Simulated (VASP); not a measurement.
```xyz
3
Lattice="0.0000 2.6558 2.6558 2.6558 0.0000 2.6558 2.6558 2.6558 0.0000" Properties=species:S:1:pos:R:3 pbc="T T T"
Co     0.0000     0.0000     0.0000
Si     1.3279     1.3279     1.3279
Si     3.9837     3.9837     3.9837
```

The numbers are results of r2SCAN meta-GGA, VASP's PBE PAW potentials (set 64) (plane waves; VASP 6.6.1), not measurements. Settings: 480 eV cut-off, 14×14×14 Γ-centred mesh, first-order Methfessel-Paxton smearing of 0.10 eV, potentials Co Si.

Each row applies one change to this cell, which was relaxed at other settings and keeps the small stress of the first row; at a fixed cut-off the stress holds a Pulay part, so it need not integrate to ΔE exactly. Stress is in GPa, positive when the cell is compressed.

```csv
change,ΔE (meV/atom),σxx,σyy,σzz,"largest shear component, with its sign (GPa)",largest force (eV/Å)
none,0.0,0.27,0.27,0.27,0.00,0.000
biaxial strain of +0.5 % in the xy plane,0.6,-1.85,-1.85,-1.34,0.00,0.000
biaxial strain of -0.5 % in the xy plane,1.1,2.50,2.50,1.96,0.00,0.000
biaxial strain of +1.0 % in the xy plane,2.8,-3.86,-3.86,-2.86,0.00,0.000
biaxial strain of -1.0 % in the xy plane,3.9,4.84,4.84,3.74,0.00,0.000
biaxial strain of -1.5 % in the xy plane,?,?,?,?,?,?
biaxial strain of -2.0 % in the xy plane,15.1,9.91,9.91,7.57,0.00,0.000
biaxial strain of -2.5 % in the xy plane,?,?,?,?,?,?
```

Some entries are withheld; supply them.

- biaxial strain of -2.5 % in the xy plane, ΔE (meV/atom): 23.7
- biaxial strain of -2.5 % in the xy plane, σxx: 12.65
- biaxial strain of -2.5 % in the xy plane, σyy: 12.65
- biaxial strain of -2.5 % in the xy plane, σzz: 9.62
- biaxial strain of -2.5 % in the xy plane, largest shear component, with its sign (GPa): 0.00
- biaxial strain of -2.5 % in the xy plane, largest force (eV/Å): 0.000
- biaxial strain of -1.5 % in the xy plane, ΔE (meV/atom): 8.6
- biaxial strain of -1.5 % in the xy plane, σxx: 7.31
- biaxial strain of -1.5 % in the xy plane, σyy: 7.31
- biaxial strain of -1.5 % in the xy plane, σzz: 5.61
- biaxial strain of -1.5 % in the xy plane, largest shear component, with its sign (GPa): 0.00
- biaxial strain of -1.5 % in the xy plane, largest force (eV/Å): 0.000

Failed runs are left out, and for metals the shear rows, which the mesh's noise covers.

The compound is CoSi2 in the fluorite structure. The run is not spin-polarised, so no magnetic state was tried. The electron count is odd and the run is not spin-polarised, which forces a metal.
